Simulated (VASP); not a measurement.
Output of a VASP run:

File OUTCAR:
```
 ion  position               nearest neighbor table
   1  0.000  0.000  0.000-   2 2.25   2 2.25   2 2.25   2 2.25   2 2.25   2 2.25
   2  0.500  0.500  0.500-   1 2.25   1 2.25   1 2.25   1 2.25   1 2.25   1 2.25
  LATTYP: Found a face centered cubic cell.
 ALAT       =     4.5015797670
 Subroutine PRICEL returns:
 Original cell was already a primitive cell.
 Subroutine GETGRP returns: Found 48 space group operations
The static configuration has the point symmetry O_h .
The dynamic configuration has the point symmetry O_h .
 Subroutine INISYM returns: Found 48 space group operations
 Subroutine IBZKPT returns following result:
 Found     84 irreducible k-points:

 Following reciprocal coordinates:
            Coordinates               Weight
  0.000000  0.000000  0.000000      1.000000
  0.076923  0.000000  0.000000      8.000000
  0.153846  0.000000  0.000000      8.000000
  0.230769  0.000000  0.000000      8.000000
  0.307692  0.000000  0.000000      8.000000
  0.384615  0.000000  0.000000      8.000000
  0.461538  0.000000  0.000000      8.000000
  0.076923  0.076923  0.000000      6.000000
  0.153846  0.076923  0.000000     24.000000
  0.230769  0.076923  0.000000     24.000000
  0.307692  0.076923  0.000000     24.000000
  0.384615  0.076923  0.000000     24.000000
  0.461538  0.076923  0.000000     24.000000
 -0.461538  0.076923  0.000000     24.000000
 -0.384615  0.076923  0.000000     24.000000
 -0.307692  0.076923  0.000000     24.000000
 -0.230769  0.076923  0.000000     24.000000
 -0.153846  0.076923  0.000000     24.000000
 -0.076923  0.076923  0.000000     12.000000
  0.153846  0.153846  0.000000      6.000000
  0.230769  0.153846  0.000000     24.000000
  0.307692  0.153846  0.000000     24.000000
  0.384615  0.153846  0.000000     24.000000
  0.461538  0.153846  0.000000     24.000000
 -0.461538  0.153846  0.000000     24.000000
 -0.384615  0.153846  0.000000     24.000000
 -0.307692  0.153846  0.000000     24.000000
 -0.230769  0.153846  0.000000     24.000000
 -0.153846  0.153846  0.000000     12.000000
  0.230769  0.230769  0.000000      6.000000
  0.307692  0.230769  0.000000     24.000000
  0.384615  0.230769  0.000000     24.000000
  0.461538  0.230769  0.000000     24.000000
 -0.461538  0.230769  0.000000     24.000000
 -0.384615  0.230769  0.000000     24.000000
 -0.307692  0.230769  0.000000     24.000000
 -0.230769  0.230769  0.000000     12.000000
  0.307692  0.307692  0.000000      6.000000
  0.384615  0.307692  0.000000     24.000000
  0.461538  0.307692  0.000000     24.000000
   k-points           NKPTS =     84   k-points in BZ     NKDIM =     84   number of bands    NBANDS=     12
   number of dos      NEDOS =    301   number of ions     NIONS =      2
   total plane-waves  NPLWV =  13824
   dimension x,y,z NGX =    24 NGY =   24 NGZ =   24
   dimension x,y,z NGXF=    48 NGYF=   48 NGZF=   48
   ions per type =               1   1
   PREC   = accura    normal or accurate (medium, high low for compatibility)
   ISTART =      0    job   : 0-new  1-cont  2-samecut
   ICHARG =      2    charge: 1-file 2-atom 10-const
   ISPIN  =      1    spin polarized calculation?
   LNONCOLLINEAR =      F non collinear calculations
   LSORBIT =      F    spin-orbit coupling
   INIWAV =      1    electr: 0-lowe 1-rand  2-diag
   ENCUT  =  520.0 eV  38.22 Ry    6.18 a.u.   5.92  5.92  5.92*2*pi/ulx,y,z
   NELM   =    100;   NELMIN=  2; NELMDL= -5     # of ELM steps
   EDIFF  = 0.1E-05   stopping-criterion for ELM
   LREAL  =      F    real-space projection
   NLSPLINE    = F    spline interpolate recip. space projectors
   LMAXMIX     =    4 max onsite mixed and CHGCAR
   VOSKOWN=      0    Vosko Wilk Nusair interpolation
   EDIFFG = -.1E-01   stopping-criterion for IOM
   NSW    =     60    number of steps for IOM
   NBLOCK =      1;   KBLOCK =     60    inner block; outer block
   IBRION =      2    ionic relax: 0-MD 1-quasi-New 2-CG
...
```

File OSZICAR:
```
       N       E                     dE             d eps       ncg     rms          rms(c)
DAV:   1     0.150796739524E+03    0.15080E+03   -0.92112E+03  2016   0.142E+03
DAV:   2    -0.133428533366E+02   -0.16414E+03   -0.15745E+03  2292   0.498E+02
DAV:   3    -0.226464705877E+02   -0.93036E+01   -0.88530E+01  3008   0.930E+01
DAV:   4    -0.231976067516E+02   -0.55114E+00   -0.54836E+00  3004   0.225E+01
DAV:   5    -0.232223696833E+02   -0.24763E-01   -0.24723E-01  3096   0.376E+00    0.127E+01
DAV:   6    -0.196688538374E+02    0.35535E+01   -0.18975E+01  3128   0.380E+01    0.386E+00
DAV:   7    -0.195473241858E+02    0.12153E+00   -0.78450E-01  2884   0.929E+00    0.224E+00
DAV:   8    -0.195468366545E+02    0.48753E-03   -0.10956E-01  3116   0.410E+00    0.661E-01
DAV:   9    -0.195450047068E+02    0.18319E-02   -0.14356E-02  3008   0.130E+00    0.322E-01
DAV:  10    -0.195454781566E+02   -0.47345E-03   -0.10845E-03  2888   0.476E-01    0.661E-02
DAV:  11    -0.195454579103E+02    0.20246E-04   -0.20810E-04  3012   0.120E-01    0.222E-02
DAV:  12    -0.195454593301E+02   -0.14198E-05   -0.12400E-05  2984   0.418E-02    0.579E-03
DAV:  13    -0.195454589950E+02    0.33511E-06   -0.89365E-07  1724   0.159E-02
   1 F= -.19545459E+02 E0= -.19545588E+02  d E =-.195455E+02
```

**OUTCAR**
```
------------------------ aborting loop because EDIFF is reached ----------------------------------------
  FORCE on cell =-STRESS in cart. coord.  units (eV):
  Direction    XX          YY          ZZ          XY          YZ          ZX
  --------------------------------------------------------------------------------------
  Total       -0.0182818     -0.0182818     -0.0182818      0.0000000     -0.0000000      0.0000000
  in kB       -1.2843804     -1.2843804     -1.2843804      0.0000000     -0.0000000      0.0000000
  external PRESSURE =      -1.2843804 kB  Pullay stress =       0.0000000 kB
  volume of cell :       22.81
      direct lattice vectors                 reciprocal lattice vectors
     0.000000000  2.250789883  2.250789883    -0.222144236  0.222144236  0.222144236
     2.250789883  0.000000000  2.250789883     0.222144236 -0.222144236  0.222144236
     2.250789883  2.250789883  0.000000000     0.222144236  0.222144236 -0.222144236
  FREE ENERGIE OF THE ION-ELECTRON SYSTEM (eV)
  ---------------------------------------------------
  free  energy   TOTEN  =       -19.5454589950 eV

  energy  without entropy=      -19.5458473124  energy(sigma->0) =      -19.54558843

 reached required accuracy - stopping structural energy minimisation
```
(Selected blocks of OUTCAR.)

File POSCAR:
```
NbC
1
   -0.0000000000     2.2507898835     2.2507898835
    2.2507898835     0.0000000000     2.2507898835
    2.2507898835     2.2507898835     0.0000000000
Nb C
1 1
Direct
  0.0000000000   0.0000000000   0.0000000000
  0.5000000000   0.5000000000   0.5000000000
```

Question: Write an INCAR and KPOINTS that could have produced this output.

Answer: One answer among several that fit: the input of the run itself, RPBE GGA, plane waves, VASP's PBE PAW potentials (set 64).

### INCAR
```
ALGO = Normal
EDIFF = 1E-6
EDIFFG = -0.01
ENCUT = 520
GGA = RP
IBRION = 2
ISIF = 3
ISMEAR = 1
LASPH = .TRUE.
LCHARG = .FALSE.
LMAXMIX = 4
LREAL = .FALSE.
LWAVE = .FALSE.
NELM = 100
NSW = 60
PREC = Accurate
SIGMA = 0.1
SYSTEM = NbC
```

File KPOINTS:
```
K-points
0
G
 13 13 13
```

POTCAR, in this order: Nb_sv C (PBE.64 set). Program: vasp_std.

The compound is NbC in the rock salt structure. It was relaxed first. The start is the result of an earlier pass. The electron count is odd and the run is not spin-polarised, which forces a metal.
